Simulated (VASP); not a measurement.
Given:

```yaml
crystal:
  lattice:
    - [1.81494, -3.14356, 0.00000]
    - [1.81494, 3.14356, 0.00000]
    - [0.00000, 0.00000, 5.59080]
  atoms:
    - { symbol: Dy, position: [0.33333, 0.66667, 0.25000] }
    - { symbol: Dy, position: [0.66667, 0.33333, 0.75000] }
```

These are PBE GGA, VASP's PBE PAW potentials (set 64) (plane waves; VASP) values and carry that method's errors. Run with 400 eV cut-off, 13×13×8 Γ-centred mesh, tetrahedra with Blöchl corrections, potentials Dy_3. Only 13 bands were computed, so empty states may be missing towards the upper end of the energy range.

The 4f electrons are frozen in the core of the lanthanide potential, so the 4f levels and their magnetism are missing.

Tabulate the total density of states (states/eV per cell) against energy (eV; zero at the valence-band maximum or, without a gap, the Fermi level).

```
E (eV) | DOS (states/eV)
    -9.96 |  0.00
    -9.58 |  0.00
    -9.30 |  0.00
    -8.92 |  0.00
    -8.63 |  0.00
    -8.25 |  0.00
    -7.87 |  0.00
    -7.59 |  0.00
    -7.21 |  0.00
    -6.83 |  0.00
    -6.54 |  0.00
    -6.16 |  0.00
    -5.88 |  0.00
    -5.50 |  0.00
    -5.12 |  0.00
    -4.83 | # 0.10
    -4.45 | # 0.19
    -4.17 | ## 0.25
    -3.79 | ## 0.33
    -3.40 | ### 0.42
    -3.12 | #### 0.51
    -2.74 | ##### 0.67
    -2.36 | ####### 0.96
    -2.08 | ############# 1.84
    -1.70 | ########### 1.66
    -1.41 | ############ 1.78
    -1.03 | ############### 2.16
    -0.65 | ############ 1.71
    -0.36 | ################### 2.74
     0.01 | ########################## 3.76
     0.30 | ############### 2.21
     0.68 | ########## 1.48
     1.06 | ##################### 3.01
     1.35 | ############################## 4.37
     1.73 | ########################### 3.90
     2.11 | ########################### 4.00
```
Within 2 eV below the Fermi level the largest weight inside VASP's projection spheres is Dy d, then Dy p.

The compound is Dy in the hcp structure. It was relaxed first.
